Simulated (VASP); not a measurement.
# YS in VASP: further runs, part 2 of 2

VASP 6.6.1. Earlier steps stand in the parts before.

### 3 Single point, PBE (atom 2 (S) moved 0.02 Å along x)

Contents of INCAR:

```
SYSTEM = YS
PREC = Accurate
ENCUT = 500
EDIFF = 1E-6
ISMEAR = 0
SIGMA = 0.05
LREAL = .False.
LASPH = .True.
NELM = 120
ALGO = Normal
ISIF = 2
LWAVE = .False.
LCHARG = .True.
GGA = PE
LELF = .True.
LVHAR = .True.
NBANDS = 16
GGA_COMPAT = .False.
```

Contents of KPOINTS:

```
Automatic mesh
0
Gamma
  10 10 10
  0 0 0
```

Contents of POSCAR:

```
YS
1.0
    3.4088832752      0.0000000000      0.0000000000
    0.0000000000      3.4088832752      0.0000000000
    0.0000000000      0.0000000000      3.4088832752
Y S
1 1
Direct
    0.0000000000      0.0000000000      0.0000000000
    0.5058670240      0.5000000000      0.5000000000
```

Potentials or basis: VASP PAW PBE potentials, release 64 (Y_sv, S).

Started as:

```
$ cat potpaw_PBE.64/Y_sv/POTCAR potpaw_PBE.64/S/POTCAR > POTCAR
$ mpirun -np 1 vasp_std > vasp.out
```

OUTCAR:

```text
SYSTEM = YS
   PREC = Accurate
   ENCUT = 500
   EDIFF = 1E-6
   ISMEAR = 0
   LREAL = .False.
   LASPH = .True.
   NELM = 120
   ISIF = 2
   GGA = PE

 ion  position               nearest neighbor table
   1  0.000  0.000  0.000-   2 2.94   2 2.94   2 2.94   2 2.94   2 2.96   2 2.96   2 2.96   2 2.96

   2  0.506  0.500  0.500-   1 2.94   1 2.94   1 2.94   1 2.94   1 2.96   1 2.96   1 2.96   1 2.96

  LATTYP: Found a simple cubic cell.
 ALAT       =     3.4088832752

  Lattice vectors:

 A1 = (   3.4088832752,   0.0000000000,   0.0000000000)
[... 644 lines left out ...]

  FORCE on cell =-STRESS in cart. coord.  units (eV):
  Direction    XX          YY          ZZ          XY          YZ          ZX
  --------------------------------------------------------------------------------------
  -------------------------------------------------------------------------------------
  Total       -0.0421003     -0.0411630     -0.0411630     -0.0000000     -0.0000000      0.0000000
  in kB       -1.7027843     -1.6648717     -1.6648717     -0.0000000     -0.0000000      0.0000000
  external PRESSURE =      -1.6775092 kB  Pullay stress =       0.0000000 kB

 VOLUME and BASIS-vectors are now :
 -----------------------------------------------------------------------------
  energy-cutoff  :      500.00
  volume of cell :       39.61
      direct lattice vectors                 reciprocal lattice vectors
     3.408883275  0.000000000  0.000000000     0.293351200  0.000000000  0.000000000
     0.000000000  3.408883275  0.000000000     0.000000000  0.293351200  0.000000000
     0.000000000  0.000000000  3.408883275     0.000000000  0.000000000  0.293351200

 POSITION                                       TOTAL-FORCE (eV/Angst)
 -----------------------------------------------------------------------------------
      0.00000      0.00000      0.00000         0.052406      0.000000     -0.000000
      1.72444      1.70444      1.70444        -0.052406     -0.000000      0.000000
 -----------------------------------------------------------------------------------
    total drift:                               -0.000041     -0.000000     -0.000001

  FREE ENERGIE OF THE ION-ELECTRON SYSTEM (eV)
  ---------------------------------------------------
  free  energy   TOTEN  =       -13.8560092989 eV

  energy  without entropy=      -13.8534720412  energy(sigma->0) =      -13.85474067
```

Run time: 70 s. Hardware: 1 thread of Intel Xeon 8481C, shared host; peak memory 0.23 GiB.

What came out:

```
Free energy            : -13.8560 eV
Pressure               : -0.2 GPa
Largest force          : 0.052 eV/Å
Band gap on the k mesh : zero (an odd number of electrons rules out a gap without spin polarisation)
```

Forces on the atoms (eV/Å):
```
Y    0.052  0.000  0.000
S   -0.052  0.000  0.000
```

Caveat: the cell differs from its parent crystal (atom 2 (S) moved 0.02 Å along x); an odd number of electrons without spin polarisation forces a metal; a magnetic or distorted state may lie lower.

### 4 Single point, PBE (21.79 Å³/atom)

This run uses another cell than the first one, of 21.79 Å³/atom.

Contents of INCAR:

```
ALGO     = Normal         # electronic algorithm
EDIFF    = 1E-6           # SCF threshold, eV
ENCUT    = 500            # plane-wave cutoff, eV
GGA      = PE             # functional
GGA_COMPAT= False        
ISIF     = 2              # what is computed and relaxed
ISMEAR   = 0              # smearing method
LASPH    = True           # aspherical terms in the spheres
LCHARG   = True           # write CHGCAR
LELF     = True           # ELF
LREAL    = False          # projectors in reciprocal space
LVHAR    = True         
LWAVE    = False          # write WAVECAR
NBANDS   = 16             # bands
NELM     = 120            # most SCF steps
PREC     = Accurate       # precision mode
SIGMA    = 0.05           # smearing width, eV
```

Contents of KPOINTS:

```
k-points
0
Gamma
  10 10 10
```

Contents of POSCAR:

```
YS
1.0
    3.5189224209      0.0000000000      0.0000000000
    0.0000000000      3.5189224209      0.0000000000
    0.0000000000      0.0000000000      3.5189224209
Y S
1 1
Direct
    0.0000000000      0.0000000000      0.0000000000
    0.5000000000      0.5000000000      0.5000000000
```

Started as:

```
$ cat potpaw_PBE.64/Y_sv/POTCAR potpaw_PBE.64/S/POTCAR > POTCAR
$ mpirun -np 1 vasp_std > vasp.out
```

It took 31 s on 1 thread of Intel Xeon (Emerald Rapids), shared host; peak memory 0.19 GiB.

Results (log left out):

| Property | Result |
| --- | --- |
| Free energy | -13.7595 eV |
| Pressure | -7.2 GPa |
| Band gap on the k mesh | zero (an odd number of electrons rules out a gap without spin polarisation) |

Levels at points of the mesh, in eV from the Fermi level:
| k point | band 7 | band 8 | band 9 | band 10 | band 11 | band 12 |
| --- | --- | --- | --- | --- | --- | --- |
| (0.00, 0.00, 0.00) | -2.53 | -2.53 | -1.26 | -1.26 | 1.05 | 3.43 |
| (0.50, 0.00, 0.00) | -3.03 | -3.03 | -0.22 | 3.63 | 3.96 | 4.16 |
| (0.50, 0.50, 0.00) | -4.84 | -1.94 | -1.11 | 1.28 | 1.56 | 1.56 |
| (0.50, 0.50, 0.50) | -5.64 | -5.64 | 3.48 | 3.48 | 3.48 | 5.08 |

Caveat: the cell stands under tension; an odd number of electrons without spin polarisation forces a metal; a magnetic or distorted state may lie lower.

### 5 Single point, PBE

Contents of INCAR:

```
PREC = Accurate
ENCUT = 500
EDIFF = 1E-6
ISMEAR = 0
SIGMA = 0.05
LREAL = False
LASPH = True
NELM = 120
ALGO = Normal
ISIF = 2
LWAVE = False
LCHARG = False
GGA = PE
NBANDS = 16
GGA_COMPAT = False
```

Contents of KPOINTS:

```
regular mesh
0
Gamma
  10 10 10
```

Contents of POSCAR:

```
YS
1.0
    3.4088832752     -0.0170444164      0.0000000000
   -0.0170444164      3.4088832752      0.0000000000
    0.0000000000      0.0000000000      3.4088832752
Y S
1 1
Direct
    0.0000000000      0.0000000000      0.0000000000
    0.5000000000      0.5000000000      0.5000000000
```

Started as:

```
$ cat potpaw_PBE.64/Y_sv/POTCAR potpaw_PBE.64/S/POTCAR > POTCAR
$ mpirun -np 1 vasp_std > vasp.out
```

Wall time 86 s (1 thread of Intel Xeon 8481C, shared host); peak memory 0.26 GiB.

Results (log left out):

* Free energy: -13.8563 eV
* Pressure: -0.2 GPa
* Band gap on the k mesh: zero (an odd number of electrons rules out a gap without spin polarisation)

Stress tensor (GPa, compression positive):
```
-0.22  0.22  0.00
 0.22 -0.22  0.00
 0.00  0.00 -0.18
```

Levels at points of the mesh, in eV from the Fermi level:
```tsv
k point	band 7	band 8	band 9	band 10	band 11	band 12
(0.00, 0.00, 0.00)	-2.53	-2.52	-1.50	-1.50	1.88	3.72
(0.50, 0.00, 0.00)	-3.17	-3.17	-0.28	4.15	4.40	4.65
(0.50, 0.50, 0.00)	-5.02	-1.91	-1.18	1.52	1.60	1.60
(0.00, 0.00, 0.50)	-3.23	-3.12	-0.28	4.14	4.42	4.65
(0.50, 0.00, 0.50)	-5.05	-1.91	-1.18	1.49	1.60	1.63
(0.50, 0.50, 0.50)	-6.12	-6.12	3.78	3.85	3.92	5.76
```

Caveat: an odd number of electrons without spin polarisation forces a metal; a magnetic or distorted state may lie lower.

### 6 Overview

| level | cell | gap on the mesh (eV) | pressure (GPa) |
| --- | --- | --- | --- |
| PBEsol | a = 3.409 Å, 2 atoms, atomic positions A | none | -4.2 |
| PBE | a = 3.409 Å, 2 atoms, atomic positions B | none | -0.2 |
| PBE | a = 3.519 Å, 2 atoms, atomic positions A | none | -7.2 |
| PBE | a = 3.409 Å, angles 90.0, 90.0, 90.6°, 2 atoms, atomic positions A | none | -0.2 |

Alike in all rows: task single point; potentials or basis VASP PAW PBE potentials, release 64 (Y_sv, S); no spin polarisation; k mesh 10 × 10 × 10; cutoff (eV) 500; smearing gaussian 0.05 eV.

Caveats: an odd number of electrons without spin polarisation forces a metal; a magnetic or distorted state may lie lower; the cell stands under tension (at least some runs); the PAW data sets were made with another functional, which shifts forces and pressure a little (at least some runs).

Total energies depend on the potentials used, so only differences within one code and one set of settings carry meaning.
